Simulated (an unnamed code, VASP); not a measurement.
## Rb2VF6 in two plane-wave programs

Wanted: the spread between two codes on one cell, functional and k mesh. The cell is generated by rule, not measured, and may not be a known phase. The two relaxations start from unlike cells of this crystal (the structure described is the unnamed code's start), so only their ends are compared.

Method: plane waves, with VASP 6.6.1 beside it; LDA, in the unnamed code.

The structure was built from a prototype and need not be the compound's stable phase.

## Step 1: The starting structure

Symmetry: Fm-3m, No. 225, cubic system. The conventional cell has a = 8.792 Å, b = 8.792 Å, c = 8.792 Å, α = 90.00°, β = 90.00°, γ = 90.00°. Nearest to Rb lie 12 F at 3.12 Å. Nearest to V lie 6 F at 1.98 Å. Nearest to F lie 1 V at 1.98 Å and 4 Rb at 3.12 Å. Farther neighbours and most contacts between anions are not listed.

## Step 2: unnamed code: relaxation of cell and atoms, LDA

The unnamed code runs on its default PAW (the set named soft_2) files.

The relaxed volume is the usual yardstick between codes: in a stiff, nearly cubic crystal its relative difference is about their pressure difference at one cell divided by the bulk modulus.

File input.yaml:

```yaml
crystal:
  lattice:
    - [0.0, 4.39622428, 4.39622428]
    - [4.39622428, 0.0, 4.39622428]
    - [4.39622428, 4.39622428, 0.0]
  atoms:
    - { symbol: Rb, position: [0.25, 0.25, 0.25] }
    - { symbol: Rb, position: [0.75, 0.75, 0.75] }
    - { symbol: V, position: [0.0, 0.0, 0.0] }
    - { symbol: F, position: [0.2251932424, 0.2251932424, 0.7748067576] }
    - { symbol: F, position: [0.7748067576, 0.7748067576, 0.2251932424] }
    - { symbol: F, position: [0.2251932424, 0.7748067576, 0.2251932424] }
    - { symbol: F, position: [0.7748067576, 0.2251932424, 0.7748067576] }
    - { symbol: F, position: [0.7748067576, 0.2251932424, 0.2251932424] }
    - { symbol: F, position: [0.2251932424, 0.7748067576, 0.7748067576] }
kpoints:
  mp_grid: { grid: [4, 4, 4] }
hamiltonian:
  xc: lda
scf:
  occupations: { method: fermi_dirac, width: 0.02 }
relax:
  f_tol: 0.01
  max_steps: 80
  cell: {}
output:
  write_density: true
  write_potential: true
  elf: true
  volumetric_format: npy
```

On the command line:

```sh
> dft run input.yaml --threads 4 --pin off --max-ram 14745MiB --backend cpu --events-out ev --progress --plain --runs-dir out
```

Numbers of over 12 decimals in the logs are rounded to 6 here.

What it wrote:

```text
Engine: dft, aarch64-unknown-linux-gnu
Pseudopotentials: kind: paw
Pseudopotential: Rb, paw, valence charge 9, recommended cutoff 420 eV (normal), Rb.paw
Pseudopotential: V, paw, valence charge 13, recommended cutoff 420 eV (normal), V.paw
Pseudopotential: F, paw, valence charge 7, recommended cutoff 420 eV (normal), F.paw
Functional definition: SPW92
  exchange = slater_x
  correlation = pw_c
Crystal: 9 atoms, lattice volume = 169.930 Å³
Basis set: ecut = 420 eV, 3287 PW (Γ)
Bands: 46, of which v1, the nominal top of the filled ones, is band 37 counted from 1 (36 counted from 0)
Symmetry: 48 space group operations
Space group: Fm-3m (ITA 225), of the structure as read, at distance tolerance 5.5e-5 Å
k-points: 8 of 64
Non-local potential: Rb, projectors of the file, l = 0: 3, l = 1: 2, l = 2: 2
Non-local potential: V, projectors of the file, l = 0: 3, l = 1: 2, l = 2: 3, l = 3: 1
Non-local potential: F, projectors of the file, l = 0: 2, l = 1: 2, l = 2: 1
PAW form: soft (Blöchl's): semilocal exchange-correlation on the pseudo side does not see the compensation charge
PAW frozen core: Rb, regenerated for the run's functional, and the local potential with it (the file was generated under x = pbe(κ = 0.804, μ = 0.219515), c = pbe(β = 0.066725))
PAW frozen core: V, regenerated for the run's functional, and the local potential with it (the file was generated under x = pbe(κ = 0.804, μ = 0.219515), c = pbe(β = 0.066725))
PAW frozen core: F, regenerated for the run's functional, and the local potential with it (the file was generated under x = pbe(κ = 0.804, μ = 0.219515), c = pbe(β = 0.066725))
PAW one-centre angular grid: Rb, 110 points (default); XC on 64 Gauss nodes
PAW one-centre angular grid: V, 590 points (default); XC on 64 Gauss nodes
PAW one-centre angular grid: F, 110 points (default); XC on 64 Gauss nodes
Initial density: superposition of atomic densities (neutral atoms: chi_scale 0, normalization atom), corrected by the library's trained network
Initial wavefunctions: pseudopotential atomic-orbital guess
Functional: x = slater, c = lda
SCF iter   1: F=—  HF=-13972.586515 eV  |F-HF|=—  |Δ(HF+E_count)|=         —  Δρ=1.85e-2  dr2=5.26e-1  ethr=1.77e-3  ⟨swp⟩=6.5  Hψ=1408  notcnv=0
preconditioner: auto → LDOS  [metal: Δε(μ)=0.014 eV  Ē_g=13.600 eV  σ=0.020 eV  W_gap=0.17  n_scr=26 (ndim 8)  ℏωp=23.0 eV  f_vac=0.177  D(μ)=33.69/eV (n_scr^D=608)  β→1.0]
SCF iter   2: F=—  HF=-13972.511391 eV  |F-HF|=—  |Δ(HF+E_count)|=   7.51e-2  Δρ=1.01e-2  dr2=1.60e-1  ethr=7.20e-4  ⟨swp⟩=2.0  Hψ=636  notcnv=0  defer=14
SCF iter   3: F=—  HF=-13972.505248 eV  |F-HF|=—  |Δ(HF+E_count)|=   6.14e-3  Δρ=7.83e-3  dr2=1.32e-1  ethr=2.19e-4  ⟨swp⟩=2.0  Hψ=402  notcnv=0  defer=14
SCF iter   4: F=—  HF=-13972.500635 eV  |F-HF|=—  |Δ(HF+E_count)|=   4.61e-3  Δρ=6.01e-3  dr2=8.69e-2  ethr=1.80e-4  ⟨swp⟩=2.0  Hψ=392  notcnv=0  defer=14
SCF iter   5: F=—  HF=-13972.494402 eV  |F-HF|=—  |Δ(HF+E_count)|=   6.23e-3  Δρ=3.98e-3  dr2=4.13e-2  ethr=1.19e-4  ⟨swp⟩=2.0  Hψ=370  notcnv=0  defer=14
SCF iter   6: F=—  HF=-13972.488442 eV  |F-HF|=—  |Δ(HF+E_count)|=   5.96e-3  Δρ=1.22e-3  dr2=2.48e-3  ethr=5.65e-5  ⟨swp⟩=2.8  Hψ=414  notcnv=0  defer=14
SCF iter   7: F=—  HF=-13972.488096 eV  |F-HF|=—  |Δ(HF+E_count)|=   3.47e-4  Δρ=7.50e-5  dr2=1.18e-5  ethr=3.40e-6  ⟨swp⟩=2.0  Hψ=752  notcnv=0  defer=14
SCF iter   8: F=—  HF=-13972.488235 eV  |F-HF|=—  |Δ(HF+E_count)|=   1.39e-4  Δρ=2.00e-5  dr2=5.36e-7  ethr=1.62e-8  ⟨swp⟩=2.0  Hψ=656  notcnv=0  defer=14
SCF iter   9: F=-13972.488235 eV  HF=-13972.488235 eV  |F-HF|=2.19e-8  |Δ(HF+E_count)|=   7.23e-8  Δρ=4.05e-6  dr2=2.76e-8  ethr=1.37e-10  ⟨swp⟩=8.8  Hψ=2393  notcnv=0
SCF 1 converged in 9 iterations: F = -13972.488235 eV  dr2 = 2.76e-8
  greatest PAW one-centre occupation: 1.000 electrons in one spin orbital (limit 2), on the V atom at site 2 (counted from 0), in its partial waves of l = 0
relax step   1: F+E_penalty+E_count = -13972.48823524 eV  Δ(F+E_penalty+E_count) = +0.000e0 eV  max|allowed force component| = 2.516e0 eV/Å  Δτ_max = 0.0000 Å  P = -11.957 GPa  Ω = 169.930 Å³  (9 SCF iters, dr2 threshold 1.00e-7 eV, accepted)
[...]
relax step  10: F+E_penalty+E_count = -13974.14291039 eV  Δ(F+E_penalty+E_count) = -2.943e-3 eV  max|allowed force component| = 5.152e-4 eV/Å  Δτ_max = 0.0025 Å  P = -0.013 GPa  Ω = 138.297 Å³  energy of the carried Pulay correction = +2.662e-3 eV  (7 SCF iters, dr2 threshold 5.42e-8 eV, accepted)
[...]
relax step  11: F+E_penalty+E_count = -13974.13912111 eV  Δ(F+E_penalty+E_count) = +3.789e-3 eV  max|allowed force component| = 1.919e-4 eV/Å  Δτ_max = 0.0000 Å  P = -0.028 GPa  Ω = 138.297 Å³  stress off target by 2.79e-2 GPa  SCF on the basis re-selected at this cell (its energy is not comparable with the rows above)  (8 SCF iters)
basis re-selected at this cell: Δ(F+E_penalty+E_count) = +3.789e-3 eV, ΔP = -0.015 GPa vs the last step (what re-selecting the basis moved, of the pressure what is left beyond the Pulay correction that the steps carried, after the strain that the cell walked since its last selection, with what the two solves' SCF thresholds leave and, on support functions, any second-order correction that the steps lacked; it is no m [...]
SCF converged after 8 iterations
Free energy (F): -13974.139121 eV
Harris-Foulkes:  -13974.139121 eV  (|F-HF|=1.82e-12)
Internal energy: -13974.104111 eV  (E = F + TS)
E sigma→0 (E₀):  -13974.121616 eV
Entropy (-TS):   -0.035010 eV (-3.890 meV/atom)
Fermi energy:    5.882934 eV
--- Per-component energies (eV) ---
  E_band       = -663.478992
  E_kinetic    = 1953.610178
  E_local      = -6970.737422  (includes V_loc(G=0)·N_el)
  E_nonlocal   = 763.020089
  E_hartree    = 2654.141689
  E_xc         = -856.317795
  E_vxc        = -1044.601286  (∫ρ·V_xc dr)
  E_paw        = -7229.329132  (= ΣΔE_a)
  E_vpaw       = -673.066236  (= ΣTr[D̂ρ^β])
  E_aug_tail   = 0.012340  (compensation charges beyond the density's cutoff)
  E_ewald      = -4290.072237
  E_core_change = 1.568178  (= ΣΔE_core)
  E_smearing   = -0.035010  (= −TS)
  E_closure    = -0.000000  (closes the sum)
  Σ components = -13974.139121   (vs F -13974.139121, Δ=0.00e0)
--- Forces (eV/Å), atoms counted from 1 ---
  atom   1  Rb    -0.00000000     0.00000000     0.00000000
  atom   2  Rb     0.00000000    -0.00000000    -0.00000000
  atom   3  V     -0.00000000    -0.00000000    -0.00000000
  atom   4  F     -0.00000000     0.00000000     0.00019193
  atom   5  F      0.00000000    -0.00000000    -0.00019193
  atom   6  F     -0.00000000     0.00019193    -0.00000000
  atom   7  F      0.00000000    -0.00019193     0.00000000
  atom   8  F      0.00019193     0.00000000     0.00000000
  atom   9  F     -0.00019193    -0.00000000    -0.00000000
  max |Σ_I F_I| component: 7.08e-18 eV/Å
--- Stress (GPa, compression-positive) ---
       -0.027868      -0.000000      -0.000000
       -0.000000      -0.027868      -0.000000
       -0.000000      -0.000000      -0.027868
  P = ⅓ Tr σ = -0.0279 GPa (-0.279 kbar)
--- Band table (eV; the first three rows and the last of 8) ---
  k-point 0: bands = [... 33 lower, 1.4378, 1.4378, 1.4378, 5.8945, 5.8945, 5.8945, 8.8839, 8.8839, ... 5 higher]
  k-point 1: bands = [... 33 lower, 1.3708, 1.3708, 1.3838, 5.9023, 5.9213, 5.9213, 8.8298, 8.8298, ... 5 higher]
  k-point 2: bands = [... 33 lower, 1.2842, 1.2842, 1.3186, 5.9088, 5.9451, 5.9451, 8.7804, 8.7804, ... 5 higher]
  k-point 7: bands = [... 33 lower, 1.1477, 1.3065, 1.3065, 5.9183, 5.9183, 6.0116, 8.5513, 8.8264, ... 5 higher]
--- Relaxed structure (8 steps of the walk, 8 accepted, 3 SCFs on fresh bases) ---
  F+E_penalty+E_count = -13974.13912111 eV   max|allowed force component| = 1.919e-4 eV/Å   (the final SCF, on the basis selected at the relaxed cell)
  cell:  # Å, volume = 138.2966 Å³
    - [0, 4.104502, 4.104502]
    - [4.104502, 0, 4.104502]
    - [4.104502, 4.104502, 0]
  atoms:
    - { symbol: Rb, position: [0.25, 0.25, 0.25] }
    - { symbol: Rb, position: [0.75, 0.75, 0.75] }
    - { symbol: V, position: [-7.01500344332063e-19, -2.6306262912452806e-19, 5.26125258249048e-19] }
    - { symbol: F, position: [0.222466, 0.222466, 0.777534] }
    - { symbol: F, position: [0.777534, 0.777534, 0.222466] }
    - { symbol: F, position: [0.222466, 0.777534, 0.222466] }
    - { symbol: F, position: [0.777534, 0.222466, 0.777534] }
    - { symbol: F, position: [0.777534, 0.222466, 0.222466] }
    - { symbol: F, position: [0.222466, 0.777534, 0.777534] }
```

It took 12 s on 4 threads of Arm Neoverse V1, shared host; peak memory 0.53 GiB.

[end of part 1 of 2]

[Lines on the potential files, build, host, timing and source positions are cut from VASP's logs without a mark.]

[Logs are printed without paths, hosts, clocks, repeated set-up lines and the standing remarks that a program may print on its own settings, such as how far it seeks lower states.]

[Hosts, paths, dates, database ids (printed as entryN), source tags and the programs' standing remarks are cut or masked in the printed files.]

[VASP runs that did not converge can be left out without a line of their own.]
